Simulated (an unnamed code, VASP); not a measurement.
# Cross-check of Ti2CS2 (Ti2CS2 MXene, 1 layer) between VASP and the unnamed code

Wanted: the spread between two codes on one cell, functional and k mesh. Of the first pair: The structure shown is the start of the unnamed-code relaxation below; VASP solves that cell, so the two are compared at the walk's first step.

Method: plane waves, with VASP 6.6.1 beside it; PBE, in the unnamed code.

## Step 1: The structure

The cell holds 5 atoms: 2 S, 2 Ti and 1 C. Its edges and angles: a = 3.100 Å, b = 3.100 Å, c = 21.908 Å, α = 90.0°, β = 90.0°, γ = 120.0°. Vacuum lies along c.

## Step 2: unnamed code: relaxation, PBE

The unnamed code runs on its default PAW (the set named soft_2) files.

The two programs are compared at the cell with which this relaxation starts, whose forces are those of its first step.

input.yaml

```yaml
crystal:
  lattice:
    - [3.10024, 0.0, 0.0]
    - [-1.55012, 2.6848865978, 0.0]
    - [0.0, 0.0, 21.9084920166]
  atoms:
    - { symbol: S, position: [0.3333333333, 0.6666666667, 0.3651552099] }
    - { symbol: Ti, position: [0.6666666667, 0.3333333333, 0.4441644771] }
    - { symbol: C, position: [0.0, 0.0, 0.5] }
    - { symbol: Ti, position: [0.3333333333, 0.6666666667, 0.5558355229] }
    - { symbol: S, position: [0.6666666667, 0.3333333333, 0.6348447901] }
kpoints:
  mp_grid: { grid: [12, 12, 1] }
hamiltonian:
  xc: pbe
scf:
  occupations: { method: fermi_dirac, width: 0.05 }
  convergence: { dr2_threshold: 1.0e-08 }
efield:
  axis: 3
  dipole_correction: true
  ramp_position: 0.97
  ramp_width: 0.04
relax:
  f_tol: 0.01
  cell: { fix: [c, alpha, beta] }
output:
  write_potential: true
  write_density: true
  volumetric_format: npy
```

On the command line:

```
dft run input.yaml --threads 4 --pin off --max-ram 8192MiB --backend cpu --events-out ev --progress --plain --runs-dir out
```

Numbers of over 12 decimals in the logs are rounded to 6 here.

What it wrote:

```text
Warning: relax.cell: scf.convergence.dr2_threshold = 1e-8 eV is looser than the 5e-10 eV advised for a relaxation that steers and ends on the stress (1e-10 eV for each atom of the cell: 5). What an SCF threshold leaves in a stress goes as its square root, and in the free energy as the threshold itself, and one threshold admits the most on a small cell: [figures from the program's tests cut] Set scf.convergence.dr2_threshold to 5e-10 eV or tighter. The threshold is an SCF's pass mark: one that does not reach it within its budget of iterations ends unconverged, or closes short of it on a stop that the run arms, and scf.convergence.dr2_threshold's page says what that costs each kind of run
Engine: dft, aarch64-unknown-linux-gnu
Pseudopotentials: kind: paw
Pseudopotential: S, paw, valence charge 6, recommended cutoff 420 eV (normal), S.paw
Pseudopotential: Ti, paw, valence charge 12, recommended cutoff 420 eV (normal), Ti.paw
Pseudopotential: C, paw, valence charge 4, recommended cutoff 420 eV (normal), C.paw
Functional definition: PBE
  parameter kappa = 0.804
  parameter beta = 0.066725
  exchange = pbe_x(kappa = kappa, mu = beta*pi^2/3)
  correlation = pbe_c(beta = beta)
Crystal: 5 atoms, lattice volume = 182.362 Å³
Basis set: ecut = 420 eV, 3529 PW (Γ), exchange–correlation on 48×48×300 points (8 copies of the dense FFT grid, shifted against one another)
Bands: 25, of which v1, the nominal top of the filled ones, is band 20 counted from 1 (19 counted from 0)
Symmetry: 6 space group operations
k-points: 19 of 144 (time reversal used)
Non-local potential: S, projectors of the file, l = 0: 2, l = 1: 2, l = 2: 2
Non-local potential: Ti, projectors of the file, l = 0: 3, l = 1: 2, l = 2: 3, l = 3: 1
Non-local potential: C, projectors of the file, l = 0: 2, l = 1: 2, l = 2: 1
PAW form: soft (Blöchl's): semilocal exchange-correlation on the pseudo side does not see the compensation charge
PAW one-centre angular grid: S, 110 points (default); XC on 64 Gauss nodes
PAW one-centre angular grid: Ti, 590 points (default); XC on 64 Gauss nodes
PAW one-centre angular grid: C, 110 points (default); XC on 64 Gauss nodes
Initial density: superposition of atomic densities (neutral atoms: chi_scale 0, normalization atom), corrected by the library's trained network
Initial wavefunctions: pseudopotential atomic-orbital guess
Functional: x = pbe(κ = 0.804, μ = 0.219515), c = pbe(β = 0.066725)
SCF iter   1: F=—  HF=-7059.336763 eV  |F-HF|=—  |Δ(HF+E_count)|=         —  Δρ=3.72e-3  dr2=6.12e-2  ethr=1.77e-3  p=0.001 e·Å  D=5.07e-4 V/Å  ΔV_dip=-0.01 eV  dr2_dipole=1.09e-5  V_vac-E_F(+/−)=6.01/6.02 eV  ⟨swp⟩=6.9  Hψ=2436  notcnv=0
efield: sawtooth ramp at fractional position 0.9700 (set: `efield.ramp_position`, or a place that a band, a saddle search or an elastic batch's reference lends), width 0.0400; the density the first Hamiltonian is built on has a dipole p = 0.001 e·Å; the dipole correction subtracts the counter field D = 5.07e-4 V/Å, which shifts the + side's vacuum level by -0.01 eV against the − side's; the planar-averaged density in the ramp window peaks in size at 6.6e-5 e/Å³
preconditioner: auto → LDOS  [metal: Δε(μ)=0.078 eV  Ē_g=6.772 eV  σ=0.050 eV  W_gap=0.36  n_scr=14 (ndim 8)  ℏωp=13.5 eV  f_vac=0.574  D(μ)=1.91/eV (n_scr^D=8)  β→1.0]
SCF iter   2: F=—  HF=-7059.335716 eV  |F-HF|=—  |Δ(HF+E_count)|=   1.05e-3  Δρ=3.55e-3  dr2=4.52e-2  ethr=1.53e-4  p=-0.000 e·Å  D=-1.11e-4 V/Å  ΔV_dip=0.00 eV  dr2_dipole=1.06e-6  V_vac-E_F(+/−)=5.79/5.78 eV  ⟨swp⟩=2.9  Hψ=996  notcnv=0  defer=1
SCF iter   3: F=—  HF=-7059.328394 eV  |F-HF|=—  |Δ(HF+E_count)|=   7.32e-3  Δρ=7.66e-4  dr2=2.21e-3  ethr=1.13e-4  p=0.000 e·Å  D=4.69e-5 V/Å  ΔV_dip=-0.00 eV  dr2_dipole=1.47e-7  V_vac-E_F(+/−)=5.92/5.92 eV  ⟨swp⟩=2.1  Hψ=760  notcnv=0  defer=1
SCF iter   4: F=—  HF=-7059.328118 eV  |F-HF|=—  |Δ(HF+E_count)|=   2.76e-4  Δρ=1.33e-4  dr2=5.47e-5  ethr=5.53e-6  p=0.000 e·Å  D=7.21e-6 V/Å  ΔV_dip=-0.00 eV  dr2_dipole=2.01e-12  V_vac-E_F(+/−)=5.89/5.89 eV  ⟨swp⟩=3.0  Hψ=791  notcnv=0  defer=1
SCF iter   5: F=—  HF=-7059.328144 eV  |F-HF|=—  |Δ(HF+E_count)|=   2.58e-5  Δρ=2.92e-5  dr2=1.39e-6  ethr=1.37e-7  p=-0.000 e·Å  D=-1.48e-6 V/Å  ΔV_dip=0.00 eV  dr2_dipole=1.71e-9  V_vac-E_F(+/−)=5.89/5.89 eV  ⟨swp⟩=2.4  Hψ=829  notcnv=0  defer=1
SCF iter   6: F=—  HF=-7059.328153 eV  |F-HF|=—  |Δ(HF+E_count)|=   9.17e-6  Δρ=7.04e-6  dr2=9.25e-8  ethr=3.48e-9  p=-0.000 e·Å  D=-3.19e-7 V/Å  ΔV_dip=0.00 eV  dr2_dipole=1.24e-10  V_vac-E_F(+/−)=5.89/5.89 eV  ⟨swp⟩=2.8  Hψ=982  notcnv=0  defer=1
[...]
efield: sawtooth ramp at fractional position 0.9700 (set: `efield.ramp_position`, or a place that a band, a saddle search or an elastic batch's reference lends), width 0.0400; the density the first Hamiltonian is built on has a dipole p = 0.000 e·Å; the dipole correction subtracts the counter field D = 3.00e-7 V/Å, which shifts the + side's vacuum level by -0.00 eV against the − side's; the planar-averaged density in the ramp window peaks in size at 4.2e-6 e/Å³
[...]
Initial wavefunctions: pseudopotential atomic-orbital guess (no wavefunctions were taken with the density)
iter 1 solved again at ethr=1.19e-7 eV; its pass at ethr=3.10e-3 eV (dr2=4.74e-5 eV) is discarded
SCF iter   1: F=—  HF=-7059.667616 eV  |F-HF|=—  |Δ(HF+E_count)|=         —  Δρ=1.79e-4  dr2=5.65e-6  ethr=1.19e-7  p=0.000 e·Å  D=2.56e-7 V/Å  ΔV_dip=-0.00 eV  dr2_dipole=1.22e-11  V_vac-E_F(+/−)=6.16/6.16 eV  ⟨swp⟩=4.4  Hψ=4050  notcnv=0
efield: sawtooth ramp at fractional position 0.9700 (set: `efield.ramp_position`, or a place that a band, a saddle search or an elastic batch's reference lends), width 0.0400; the density the first Hamiltonian is built on has a dipole p = 0.000 e·Å; the dipole correction subtracts the counter field D = 2.56e-7 V/Å, which shifts the + side's vacuum level by -0.00 eV against the − side's; the planar-averaged density in the ramp window peaks in size at 4.2e-6 e/Å³
preconditioner: auto → LDOS  [insulator: Δε(μ)=0.205 eV  Ē_g=6.775 eV  σ=0.050 eV  W_gap=0.77  n_scr=14 (ndim 8)  ℏωp=13.1 eV  f_vac=0.595  D(μ)=0.61/eV (n_scr^D=4)  ε∞_Penn≈4.7  β→1.0]
SCF iter   2: F=—  HF=-7059.668772 eV  |F-HF|=—  |Δ(HF+E_count)|=   1.16e-3  Δρ=6.12e-5  dr2=1.15e-5  ethr=1.41e-8  p=0.000 e·Å  D=9.23e-8 V/Å  ΔV_dip=-0.00 eV  dr2_dipole=3.47e-11  V_vac-E_F(+/−)=6.16/6.16 eV  ⟨swp⟩=3.3  Hψ=885  notcnv=0
SCF iter   3: F=—  HF=-7059.668770 eV  |F-HF|=—  |Δ(HF+E_count)|=   1.36e-6  Δρ=3.42e-5  dr2=3.58e-6  ethr=1.41e-8  p=0.000 e·Å  D=5.94e-7 V/Å  ΔV_dip=-0.00 eV  dr2_dipole=1.04e-11  V_vac-E_F(+/−)=6.16/6.16 eV  ⟨swp⟩=2.0  Hψ=667  notcnv=0
SCF iter   4: F=—  HF=-7059.668769 eV  |F-HF|=—  |Δ(HF+E_count)|=   7.52e-7  Δρ=8.66e-6  dr2=4.84e-7  ethr=8.95e-9  p=0.000 e·Å  D=2.60e-8 V/Å  ΔV_dip=-0.00 eV  dr2_dipole=1.03e-13  V_vac-E_F(+/−)=6.16/6.16 eV  ⟨swp⟩=2.0  Hψ=644  notcnv=0
SCF iter   5: F=—  HF=-7059.668769 eV  |F-HF|=—  |Δ(HF+E_count)|=   1.00e-7  Δρ=2.19e-6  dr2=1.65e-8  ethr=1.21e-9  p=0.000 e·Å  D=1.94e-7 V/Å  ΔV_dip=-0.00 eV  dr2_dipole=4.56e-13  V_vac-E_F(+/−)=6.16/6.16 eV  ⟨swp⟩=2.0  Hψ=651  notcnv=0
SCF iter   6: F=-7059.668770 eV  HF=-7059.668770 eV  |F-HF|=1.59e-9  |Δ(HF+E_count)|=   5.07e-8  Δρ=4.61e-7  dr2=4.07e-10  ethr=2.50e-11  p=0.000 e·Å  D=1.64e-7 V/Å  ΔV_dip=-0.00 eV  dr2_dipole=1.56e-14  V_vac-E_F(+/−)=6.16/6.16 eV  ⟨swp⟩=10.9  Hψ=3478  notcnv=0
SCF 6 converged in 6 iterations: F = -7059.668770 eV  dr2 = 4.07e-10
relax step   6: F+E_penalty+E_count = -7059.66876955 eV  Δ(F+E_penalty+E_count) = -3.015e-3 eV  max|allowed force component| = 6.147e-3 eV/Å  Δτ_max = 0.0000 Å  P = +0.009 GPa  Ω = 193.978 Å³  fix = [c, alpha, beta]  reactions: c -0.012 GPa  stress off target by 1.89e-2 GPa on what of the cell is left free  SCF on the basis re-selected at this cell (its energy is not comparable with the rows above)  (6 SCF iters)
basis re-selected at this cell: Δ(F+E_penalty+E_count) = -3.015e-3 eV, ΔP = +0.020 GPa vs the last step (what re-selecting the basis moved, of the pressure what is left beyond the Pulay correction that the steps carried, after the strain that the cell walked since its last selection, with what the two solves' SCF thresholds leave and, on support functions, any second-order correction that the steps lacked; it is no m [...]
SCF converged after 6 iterations
Free energy (F): -7059.668770 eV
Harris-Foulkes:  -7059.668770 eV  (|F-HF|=1.59e-9)
Internal energy: -7059.662900 eV  (E = F + TS)
E sigma→0 (E₀):  -7059.665835 eV
Entropy (-TS):   -0.005870 eV (-1.174 meV/atom)
Fermi energy:    0.017955 eV
Dipole field:    D = -0.000000 V/Å  (p = -0.000000 e·Å, saw-weighted, corrected)
Work function:   Φ+ = 6.1640 eV   Φ− = 6.1640 eV
Levels:          The Fermi level and band energies are counted from a zero that moves with the ramp; work functions are not
--- Per-component energies (eV) ---
  E_band       = -734.302309
  E_kinetic    = 846.747693
  E_local      = -31979.900863  (includes V_loc(G=0)·N_el)
  E_nonlocal   = 95.056464
  E_hartree    = 15569.629557
  E_xc         = -439.554253
  E_vxc        = -481.484711  (∫ρ·V_xc dr)
  E_paw        = -3392.160190  (= ΣΔE_a)
  E_vpaw       = -353.981905  (= ΣTr[D̂ρ^β])
  E_aug_tail   = 0.000266  (compensation charges beyond the density's cutoff)
  E_efield     = 0.000000  (sawtooth field / dipole correction)
  E_vefield    = 0.000000  (∫n·V_field dr)
  E_ewald      = 12240.518426
  E_smearing   = -0.005870  (= −TS)
  E_closure    = -0.000000  (closes the sum)
  Σ components = -7059.668770   (vs F -7059.668770, Δ=0.00e0)
--- Forces (eV/Å), atoms counted from 1 ---
  atom   1  S      0.00000000    -0.00000000     0.00524810
  atom   2  Ti    -0.00000000     0.00000000    -0.00614597
  atom   3  C      0.00000000     0.00000000     0.00000616
  atom   4  Ti     0.00000000    -0.00000000     0.00614746
  atom   5  S      0.00000000     0.00000000    -0.00525580
  max |Σ_I F_I| component: 4.11e-8 eV/Å
--- Stress (GPa, compression-positive) ---
        0.018922       0.000000       0.000000
        0.000000       0.018922      -0.000000
        0.000000      -0.000000      -0.011571
  P = ⅓ Tr σ = 0.0088 GPa (0.088 kbar)
--- Band table (eV; the first three rows and the last of 19) ---
  k-point 0: bands = [... 16 lower, -0.7317, -0.6658, 0.8891, 0.8891, 1.1168, 1.1868, 1.1868, 2.0839, ... 1 higher]
  k-point 1: bands = [... 16 lower, -0.7494, -0.3798, 0.1327, 0.4080, 0.9523, 1.5206, 1.6106, 2.1233, ... 1 higher]
  k-point 2: bands = [... 16 lower, -1.1237, -0.8443, -0.4260, -0.0723, 0.6340, 1.6634, 1.8366, 2.3086, ... 1 higher]
  k-point 18: bands = [... 16 lower, -2.7248, -2.0953, -2.0439, -2.0439, 1.9650, 2.1465, 2.1465, 2.8624, ... 1 higher]
--- Relaxed structure (5 steps of the walk, 5 accepted, 1 SCFs on fresh bases) ---
  F+E_penalty+E_count = -7059.66876955 eV   max|allowed force component| = 6.147e-3 eV/Å   (the final SCF, on the basis selected at the relaxed cell)
  cell:  # Å, volume = 193.9780 Å³
    - [3.197457, 0, 0]
    - [-1.598728, 2.769079, 0]
    - [0, 0, 21.9084920166]
  atoms:
    - { symbol: S, position: [0.333333, 0.666667, 0.374084] }
    - { symbol: Ti, position: [0.666667, 0.333333, 0.444502] }
    - { symbol: C, position: [0, 0, 0.500000] }
    - { symbol: Ti, position: [0.333333, 0.666667, 0.555498] }
    - { symbol: S, position: [0.666667, 0.333333, 0.625916] }
```

Wall time 14 s (4 threads of Arm Neoverse V2, shared host); peak memory 0.45 GiB.

(Part 1 of 2 ends here.)

[Lines on the potential files, build, host, timing and source positions are cut from VASP's logs without a mark.]

[Logs are printed without paths, hosts, clocks, repeated set-up lines and the standing remarks that a program may print on its own settings, such as how far it seeks lower states.]

[Hosts, paths, dates, database ids (printed as entryN), source tags and the programs' standing remarks are cut or masked in the printed files.]

[VASP runs that did not converge can be left out without a line of their own.]
